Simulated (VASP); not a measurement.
A 71-atom supercell of AlN (wurtzite) holds O on the N site with a neighbouring Al vacancy in charge state +1. It is relaxed twice, with the total moment held at 1 and at 3 μB. All values below come from PBE GGA, VASP's PBE PAW potentials (set 64) (plane waves; VASP). Settings: PREC = Normal, LREAL = Auto, ISYM = 0, NELECT = 285.0, EDIFF = 1E-5, 400 eV cut-off, 1×1×1 Γ-centred mesh, Gaussian smearing of 0.050 eV, potentials Al N O.

The cell is charged, with a uniform compensating background. The supercell is sampled at Γ alone, which is coarse: total energies, pressure and levels can be off, energies of defects by several tenths of an eV.

### Question
Which spin state lies lower, and by how much?

### Answer
The state with 1 μB lies lower, by 0.06 eV.

The cell is a supercell with a defect, built from AlN (wurtzite).
